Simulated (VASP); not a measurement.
Level of theory: PBE GGA, VASP's PBE PAW potentials (set 64) (plane waves; VASP).

The input files of a VASP run:

File KPOINTS:
```
Automatic
0
gamma
1 1 1
```

### POSCAR
```
VC108Si107
1
   13.1374971534     0.0000000000     0.0000000000
    0.0000000000    13.1374971534     0.0000000000
    0.0000000000     0.0000000000    13.1374971534
Si C V
107 108 1
Direct
  0.6666749221   0.0000759930   0.9998850456
  0.8332596463   0.1666715229   0.9999746259
  0.8333374494   0.0000756702   0.1665569099
  0.3333187839   0.9999254854   0.9998839650
  0.4998046376   0.1662618805   0.9996347708
  0.6666493413   0.3332249200   0.9999316190
  0.8336243791   0.5000635088   0.9997658625
  0.5000181323   0.9999957404   0.1665321067
  0.6667420386   0.1664672263   0.1665895364
  0.8335375265   0.3331620386   0.1666864940
  0.6667422777   0.0000442970   0.3332500089
  0.8337646178   0.1662106550   0.3334175372
  0.8334800980   0.0000016243   0.5000760276
  0.9998849521   0.0000334607   0.9999759877
  0.1665704736   0.1665650538   0.9998333880
  0.3330444038   0.3331786985   0.9996677614
  0.4999806574   0.4998557273   0.9998077597
  0.6669279155   0.6667119314   0.9996962725
  0.8333711740   0.8333672778   0.9999102912
  0.1665982512   0.9998885823   0.1665735069
  0.3330386108   0.1663284733   0.1664387396
  0.4993863127   0.3323996278   0.1657293745
  0.6672275447   0.5004331573   0.1661680464
  0.8336732170   0.6668290151   0.1664635176
  0.3332947532   0.9999537152   0.3332645773
  0.4999438033   0.1665963648   0.3332407114
  0.6678250972   0.3322477708   0.3338644495
  0.8335824910   0.4999582596   0.3332920557
  0.5000383318   0.0000398630   0.4998771213
  0.6668999645   0.1663243409   0.5001143904
  0.8336794104   0.3331833446   0.5001485834
  0.6667343812   0.9999715196   0.6667689087
  0.8333634917   0.1666474655   0.6667573444
  0.8332921098   0.9999844812   0.8332976933
  0.9999111006   0.3332548358   0.9998279303
  0.1663506243   0.4998740625   0.9996864275
  0.3333184469   0.6667136337   0.9998643310
  0.5001778583   0.8337510830   0.9996109015
  0.9999359760   0.1665088031   0.1665861089
  0.1662980310   0.3331352975   0.1664048165
  0.3326950889   0.4995954642   0.1661271014
  0.5005493379   0.6676523241   0.1656157261
  0.6669147305   0.8336268528   0.1664262147
  0.9999966232   0.9999882643   0.3333683822
  0.1662122766   0.1661373195   0.3331711488
  0.3320010741   0.3321980232   0.3326397887
  0.6679639324   0.6677801499   0.3326641046
  0.8337848658   0.8338441098   0.3331356309
  0.1665680079   0.0000073292   0.5001013744
  0.3331640578   0.1664641342   0.4999850266
  0.5005483446   0.3323199553   0.5009381494
  0.6672619837   0.4996018002   0.5004297604
  0.8335930898   0.6668500339   0.4999616913
  0.3332709737   0.0000548895   0.6667310933
  0.5001138118   0.1662303867   0.6669959974
  0.6668767742   0.3331932827   0.6668113668
  0.8336205347   0.4998576899   0.6669154300
  0.5000160310   0.0000431908   0.8333930933
  0.6667050781   0.1666578773   0.8333272890
  0.8332991150   0.3332230628   0.8333612453
  0.0000348620   0.6667138283   0.9998819138
  0.1666620767   0.8333484044   0.0000117975
  0.0000353443   0.5000017212   0.1665584849
  0.1664814213   0.6668587346   0.1666220718
  0.3332790478   0.8335683757   0.1665748936
  0.0000481167   0.3332514871   0.3333409789
  0.1664898334   0.5000727162   0.3332748673
  0.3321585705   0.6678053358   0.3338616221
  0.5000837872   0.8334114720   0.3332294275
  0.0000166491   0.1665407109   0.5000862463
  0.1665088445   0.3331896790   0.5000175720
  0.3327396016   0.5004511458   0.5005022109
  0.4995288790   0.6677268135   0.5009045673
  0.6668691653   0.8336225633   0.5000367875
  0.0000022279   0.0000070252   0.6666587299
  0.1666964299   0.1666609659   0.6666433316
  0.3333793623   0.3332499103   0.6667354151
  0.5000413888   0.5000452750   0.6666120062
  0.6667457160   0.6668053519   0.6667553233
  0.8333602265   0.8333530862   0.6667138039
  0.1666430493   0.0000072662   0.8333334136
  0.3332883782   0.1665915904   0.8332352854
  0.5000064162   0.3332742310   0.8332309388
  0.6667164424   0.4999761714   0.8332821655
  0.8334338963   0.6666871505   0.8332701816
  0.0000265928   0.8334296564   0.1665775176
  0.0000450609   0.6667923022   0.3333147510
  0.1662798245   0.8338353426   0.3334059970
  0.0000980879   0.5000662113   0.5001650028
  0.1664133556   0.6669545118   0.5001968811
  0.3332006424   0.8337058480   0.5001575397
  0.0000321660   0.3332466540   0.6667509405
  0.1664393621   0.5001941578   0.6669795926
  0.3332309280   0.6668546731   0.6668725325
  0.4999493997   0.8338047907   0.6670675810
  0.9999747387   0.1666740893   0.8332757722
  0.1665982837   0.3332948467   0.8331903900
  0.3333311064   0.4999891627   0.8332479153
  0.5000378339   0.6666937669   0.8333204370
  0.6667756058   0.8333659176   0.8332990533
  0.9999942932   0.8334832224   0.5000790783
  0.9999721189   0.6667910598   0.6667914658
  0.1666547220   0.8333801461   0.6667879659
  0.9999505937   0.5000044807   0.8333520547
  0.1666536905   0.6667617608   0.8333369245
  0.3332853353   0.8333549240   0.8333702084
  0.0000118026   0.8333487762   0.8333293718
  0.7499983359   0.0833767011   0.0832502368
  0.9166516813   0.2499224308   0.0832551461
  0.9168165900   0.0831389486   0.2499335815
  0.4165352430   0.0831835959   0.0832050162
  0.5832577584   0.2493141057   0.0827491697
  0.7503554649   0.4165749149   0.0831049890
  0.9168102118   0.5833737406   0.0832220071
  0.5833192920   0.0833771791   0.2499446514
  0.7507025548   0.2492524736   0.2499846569
  0.9167401198   0.4166110056   0.2499677461
  0.7501576757   0.0831859152   0.4166869287
  0.9168109432   0.2498871075   0.4166903333
  0.9166409755   0.0833976228   0.5834159343
  0.0833481508   0.0833110924   0.0832926411
  0.2498574305   0.2499251574   0.0832111482
  0.4164142742   0.4166095515   0.0831251907
  0.5834580461   0.5832845086   0.0830926276
  0.7500808321   0.7499615825   0.0832602118
  0.9165849567   0.9166655471   0.0833130865
  0.2498460791   0.0830972863   0.2498956378
  0.4163292488   0.2496396962   0.2497442338
  0.5858489102   0.4131181419   0.2476187954
  0.7503718511   0.5833589298   0.2498197210
  0.9167977490   0.7501215437   0.2499211618
  0.4165961482   0.0833755224   0.4165516037
  0.5835643103   0.2496443794   0.4167801159
  0.7503216674   0.4166015046   0.4167289423
  0.9167242639   0.5833712784   0.4166452395
  0.5834331087   0.0831601673   0.5833886232
  0.7500756230   0.2499769117   0.5832873657
  0.9168297141   0.4165975806   0.5834315376
  0.7499885332   0.0833757841   0.7500165555
  0.9166200857   0.2500056395   0.7500194948
  0.9165781155   0.0834004926   0.9166269264
  0.0831539478   0.4165679866   0.0831318129
  0.2496087002   0.5833742445   0.0830028700
  0.4166704616   0.7506916764   0.0826666232
  0.5834521600   0.9168050066   0.0831861322
  0.0831792823   0.2498325699   0.2499096798
  0.2496232296   0.4166421043   0.2497501112
  0.4140479487   0.5869788179   0.2475293504
  0.5836324485   0.7503256539   0.2497186089
  0.7501122237   0.9168489478   0.2498819160
  0.0831410202   0.0831259075   0.4167318987
  0.2491866144   0.2491961491   0.4165746223
  0.4138628157   0.4129158782   0.4190779015
  0.5860685592   0.5871002448   0.4190496485
  0.7507987092   0.7508178035   0.4165890013
  0.9168500649   0.9168483130   0.4167167767
  0.2499350220   0.0833354627   0.5833960797
  0.4166627416   0.2492855988   0.5839066993
  0.5834932710   0.4166496435   0.5834206344
  0.7504096189   0.5834006455   0.5836100843
  0.9166731525   0.7500771966   0.5834067203
  0.4166205582   0.0832009711   0.7501396130
  0.5833838074   0.2499372197   0.7500041915
  0.7500600169   0.4166210395   0.7500536919
  0.9167378079   0.5833925229   0.7500617871
  0.5833695892   0.0832864114   0.9164911137
  0.7499581321   0.2499980009   0.9167160444
  0.9166653576   0.4165461469   0.9165166903
  0.0833105181   0.7500456973   0.0832444831
  0.2499771281   0.9166583227   0.0832573000
  0.0833339899   0.5834037739   0.2499460824
  0.2493005798   0.7507947263   0.2499483740
  0.4167082798   0.9166320596   0.2499500604
  0.0833779497   0.4166740227   0.4166743802
  0.2496755863   0.5834401460   0.4167684889
  0.4164444334   0.7504345444   0.4167791845
  0.5834210539   0.9166332147   0.4165452208
  0.0833442498   0.2499449741   0.5834117502
  0.2496531996   0.4166657121   0.5836601113
  0.4165499989   0.5834161959   0.5834499871
  0.5834214668   0.7507814445   0.5839539959
  0.7501145086   0.9167142285   0.5834286711
  0.0833698633   0.0833859644   0.7499737042
  0.2499874803   0.2500012190   0.7499257560
  0.4167073105   0.4166881233   0.7498827711
  0.5833812352   0.5833447607   0.7499154372
  0.7500715440   0.7500004577   0.7499892525
  0.9166487355   0.9166501658   0.7499962031
  0.2500147314   0.0833510577   0.9165980563
  0.4165647023   0.2499579540   0.9165100261
  0.5833597371   0.4165711724   0.9166197443
  0.7501300690   0.5833101117   0.9165086537
  0.9166484367   0.7499984321   0.9166269945
  0.0831610871   0.9168482796   0.2499300629
  0.0832679117   0.7501870147   0.4167021935
  0.2499124826   0.9168313611   0.4167144439
  0.0832904906   0.5835152166   0.5835061242
  0.2500317431   0.7500995048   0.5833636884
  0.4166469770   0.9168710155   0.5834054857
  0.0832477007   0.4166195045   0.7500872191
  0.2500081546   0.5834327312   0.7501077563
  0.4166679504   0.7500758379   0.7500941557
  0.5834324175   0.9168284150   0.7502362997
  0.0833530007   0.2499966924   0.9165616745
  0.2498927281   0.4166155136   0.9164407017
  0.4166769512   0.5832954007   0.9166257586
  0.5834380611   0.7500127144   0.9165464710
  0.7499915366   0.9166423731   0.9166381541
  0.0833797240   0.9166351035   0.5834191034
  0.0833689704   0.7500187127   0.7500368617
  0.2500077282   0.9166583628   0.7500355174
  0.0832603805   0.5834119479   0.9165053907
  0.2499677714   0.7500106712   0.9167068181
  0.4166322203   0.9167829851   0.9164638328
  0.0833431653   0.9166607351   0.9166933211
  0.4998566090   0.5000413611   0.3335435867
```

### INCAR
```
SYSTEM  =  VC108Si107
PREC  =  Normal; ENCUT  =  400; LREAL  =  Auto
LASPH  =  .TRUE.; ISYM  =  0
EDIFF  =  1E-6; NELM  =  100; NELMIN  =  4
ALGO  =  Fast; LMAXMIX  =  4
ISMEAR  =  0; SIGMA  =  0.05
GGA  =  PE
ISPIN  =  2; MAGMOM  =  216*0.0046; NUPDOWN  =  1
LWAVE  =  .FALSE.; LCHARG  =  .FALSE.; LORBIT  =  11
LHYPERFINE  =  .TRUE.
```

POTCAR, in this order: Si C V_sv (PBE.64 set). Program: vasp_gam. Read from the step before: WAVECAR.

Output of the run:

OSZICAR:
```
       N       E                     dE             d eps       ncg     rms          rms(c)
DAV:   1    -0.162729078959E+04   -0.16273E+04   -0.17047E-02  2796   0.175E-01    0.177E+00
RMM:   2    -0.162764115543E+04   -0.35037E+00   -0.20065E-01  2395   0.402E-01    0.867E+00
RMM:   3    -0.162725589843E+04    0.38526E+00   -0.11886E-01  2236   0.430E-01    0.196E+00
RMM:   4    -0.162727238908E+04   -0.16491E-01   -0.88732E-03  2248   0.929E-02    0.662E-01
RMM:   5    -0.162727816457E+04   -0.57755E-02   -0.28088E-03  2572   0.759E-02    0.352E-01
RMM:   6    -0.162727941595E+04   -0.12514E-02   -0.68970E-04  2378   0.526E-02    0.164E-01
RMM:   7    -0.162727934313E+04    0.72820E-04   -0.81609E-05  2563   0.139E-02    0.222E-02
RMM:   8    -0.162727937549E+04   -0.32359E-04   -0.18761E-05  2376   0.616E-03    0.723E-02
RMM:   9    -0.162727937064E+04    0.48561E-05   -0.63651E-06  1930   0.391E-03    0.499E-02
RMM:  10    -0.162727937325E+04   -0.26094E-05   -0.21326E-06  1601   0.194E-03    0.658E-02
RMM:  11    -0.162727936505E+04    0.81969E-05   -0.50981E-06  1601   0.294E-03    0.317E-02
RMM:  12    -0.162727936898E+04   -0.39272E-05   -0.73899E-07  1230   0.144E-03    0.321E-02
RMM:  13    -0.162727936965E+04   -0.67527E-06   -0.53208E-06  1440   0.236E-03
   1 F= -.16272794E+04 E0= -.16272660E+04  d E =-.266768E-01  mag=     1.0000
```

### OUTCAR
```
------------------------ aborting loop because EDIFF is reached ----------------------------------------
  FORCE on cell =-STRESS in cart. coord.  units (eV):
  Direction    XX          YY          ZZ          XY          YZ          ZX
  --------------------------------------------------------------------------------------
  Total      -12.1733285    -10.6621474    -12.3153376      0.0346550      0.0266195      0.0022441
  in kB       -8.6016550     -7.5338568     -8.7019984      0.0244872      0.0188093      0.0015857
  external PRESSURE =      -8.2791701 kB  Pullay stress =       0.0000000 kB
  volume of cell :     2267.45
      direct lattice vectors                 reciprocal lattice vectors
    13.137497153  0.000000000  0.000000000     0.076117999  0.000000000  0.000000000
     0.000000000 13.137497153  0.000000000     0.000000000  0.076117999  0.000000000
     0.000000000  0.000000000 13.137497153     0.000000000  0.000000000  0.076117999
 POSITION                                       TOTAL-FORCE (eV/Angst)
 -----------------------------------------------------------------------------------
      8.75844      0.00100     13.13599         0.000645     -0.000942     -0.003914
     10.94695      2.18965     13.13716         0.012097      0.001184     -0.003230
     10.94797      0.00099      2.18814         0.009383     -0.001065      0.003272
      4.37897     13.13652     13.13597        -0.004210      0.006878     -0.004277
      6.56618      2.18426     13.13270         0.007984      0.007056      0.006355
      8.75810      4.37774     13.13660        -0.002173     -0.004584      0.003882
     10.95174      6.56958     13.13442        -0.008168     -0.001736      0.009320
      6.56899     13.13744      2.18782        -0.004171      0.003464     -0.002622
      8.75932      2.18696      2.18857        -0.005300      0.005947     -0.004254
     10.95060      4.37692      2.18984        -0.000714     -0.000027     -0.006489
      8.75932      0.00058      4.37807         0.000160     -0.002531      0.004053
     10.95358      2.18359      4.38027        -0.002724      0.005936     -0.001323
     10.94984      0.00002      6.56975         0.000045     -0.002927      0.003618
     13.13599      0.00044     13.13718        -0.002386      0.001629     -0.011413
      2.18832      2.18825     13.13531        -0.000258      0.002620      0.004135
      4.37537      4.37713     13.13313        -0.001820     -0.005339      0.000097
      6.56849      6.56685     13.13497        -0.001114      0.004469      0.001038
      8.76176      8.75893     13.13351        -0.005665      0.003583      0.000332
     10.94841     10.94836     13.13632        -0.001637     -0.001158     -0.001166
      2.18868     13.13603      2.18836        -0.004587      0.010588     -0.008484
      4.37529      2.18514      2.18659        -0.003208     -0.004016     -0.006035
      6.56069      4.36690      2.17727        -0.003337     -0.014946     -0.011120
      8.76570      6.57444      2.18303        -0.004900     -0.006785      0.006760
     10.95238      8.76046      2.18691        -0.006050     -0.003201     -0.001844
      4.37866     13.13689      4.37826        -0.005810      0.004291      0.001183
      6.56801      2.18866      4.37795         0.004822     -0.002455      0.003885
      8.77355      4.36490      4.38614        -0.006682      0.001263     -0.004013
     10.95119      6.56820      4.37862        -0.000908      0.005798      0.000319
      6.56925      0.00052      6.56713        -0.001083     -0.001077      0.001229
      8.76140      2.18509      6.57025         0.000593     -0.004926      0.006634
     10.95246      4.37720      6.57070        -0.001575     -0.004724     -0.001284
      8.75922     13.13712      8.75967         0.003670     -0.002435     -0.001989
     10.94831      2.18933      8.75952        -0.003033     -0.000303      0.000005
     10.94737     13.13729     10.94745         0.009482      0.004883      0.005406
     13.13633      4.37813     13.13524         0.006713      0.000488      0.009739
      2.18543      6.56709     13.13338         0.006778     -0.001657      0.008312
      4.37897      8.75895     13.13571         0.003966      0.009851      0.000600
      6.57109     10.95340     13.13239        -0.009800     -0.006022      0.002265
     13.13666      2.18751      2.18852         0.002614      0.009725     -0.009626
      2.18474      4.37656      2.18614         0.004899     -0.003017     -0.002138
      4.37078      6.56343      2.18249         0.010547     -0.000735      0.000008
      6.57597      8.77128      2.17578         0.005958      0.002188      0.002085
      8.76159     10.95177      2.18642         0.001037      0.003018     -0.000918
     13.13745     13.13734      4.37963        -0.000925      0.002708     -0.000042
      2.18361      2.18263      4.37704         0.000633      0.005560     -0.008182
      4.36166      4.36425      4.37005         0.014909     -0.001235      0.001126
      8.77537      8.77296      4.37037        -0.010988      0.005494      0.001401
     10.95385     10.95462      4.37657        -0.008150     -0.007232      0.003546
      2.18829      0.00010      6.57008        -0.005372      0.004137     -0.005314
      4.37694      2.18692      6.56855         0.006368     -0.004865      0.005864
      6.57595      4.36585      6.58107         0.002867      0.002688     -0.004591
      8.76615      6.56352      6.57439        -0.007969      0.003965     -0.003334
     10.95133      8.76074      6.56825        -0.010411      0.000021      0.002055
      4.37835      0.00072      8.75918         0.001598     -0.002660      0.004752
      6.57024      2.18385      8.76266         0.000582      0.001065     -0.001983
      8.76109      4.37733      8.76023        -0.001890      0.000694      0.004868
     10.95169      6.56688      8.76160        -0.012529      0.003185     -0.004902
      6.56896      0.00057     10.94870        -0.002523     -0.005621     -0.002664
      8.75884      2.18947     10.94783         0.004958      0.000646      0.001653
     10.94746      4.37772     10.94828        -0.000017      0.002548     -0.005255
      0.00046      8.75895     13.13595        -0.000781     -0.008207      0.002901
      2.18952     10.94811      0.00015        -0.000475      0.000861     -0.011048
      0.00046      6.56877      2.18816        -0.003863     -0.004426     -0.007106
      2.18715      8.76085      2.18900         0.003740     -0.005477     -0.000162
      4.37845     10.95100      2.18838        -0.000337     -0.006328     -0.007375
      0.00063      4.37809      4.37927        -0.002346     -0.000702     -0.004394
      2.18726      6.56970      4.37840        -0.000200     -0.006276      0.005446
      4.36373      8.77329      4.38611         0.006582      0.004932      0.001809
      6.56985     10.94894      4.37780        -0.003989      0.007913      0.001481
      0.00022      2.18793      6.56988         0.004651      0.002420     -0.001055
      2.18751      4.37728      6.56898        -0.002737     -0.003051     -0.004523
      4.37137      6.57468      6.57535         0.012309      0.001709     -0.012435
      6.56256      8.77226      6.58063        -0.013852      0.007280      0.010843
      8.76099     10.95171      6.56923        -0.004433     -0.004412     -0.001728
      0.00003      0.00009      8.75823         0.002946      0.003176      0.003728
      2.18997      2.18951      8.75802        -0.002953     -0.003227      0.008691
      4.37977      4.37807      8.75923        -0.002355     -0.006769      0.003469
      6.56929      6.56934      8.75761        -0.000284     -0.004305      0.008742
      8.75937      8.76015      8.75950        -0.009042      0.000551     -0.004693
     10.94827     10.94817      8.75895         0.005154      0.004546      0.002310
      2.18927      0.00010     10.94792         0.002018      0.002247     -0.002752
      4.37858      2.18860     10.94663        -0.008151      0.005823      0.003045
      6.56883      4.37839     10.94657        -0.005970     -0.003641      0.007371
      8.75899      6.56844     10.94724        -0.002713      0.001926     -0.001191
     10.94924      8.75860     10.94708        -0.005317      0.006555      0.000606
      0.00035     10.94918      2.18841        -0.001582     -0.002187     -0.000518
      0.00059      8.75998      4.37892        -0.002195     -0.004031      0.000928
      2.18450     10.95451      4.38012         0.006008     -0.003934      0.002749
      0.00129      6.56962      6.57092         0.002168     -0.001585     -0.008472
      2.18625      8.76211      6.57134         0.000233     -0.002822      0.002790
      4.37742     10.95281      6.57082        -0.008941      0.009744      0.004156
      0.00042      4.37803      8.75944         0.003723      0.000158      0.001855
      2.18660      6.57130      8.76244         0.007854     -0.004816     -0.003570
      4.37782      8.76080      8.76104        -0.007112      0.001462      0.005388
      6.56808     10.95411      8.76360        -0.002692     -0.003350     -0.002370
     13.13717      2.18968     10.94716         0.005373     -0.006222      0.006163
...
```
(Selected blocks of OUTCAR.)

At this cut-off the stress carries a Pulay error, which pulls relaxed volumes low.  The supercell is sampled at Γ alone, which is coarse: total energies, pressure and levels can be off, energies of defects by several tenths of an eV.

The cell is a supercell with a defect, built from SiC (zinc blende): a vanadium atom on a silicon site (V_Si, here not a silicon vacancy), neutral.
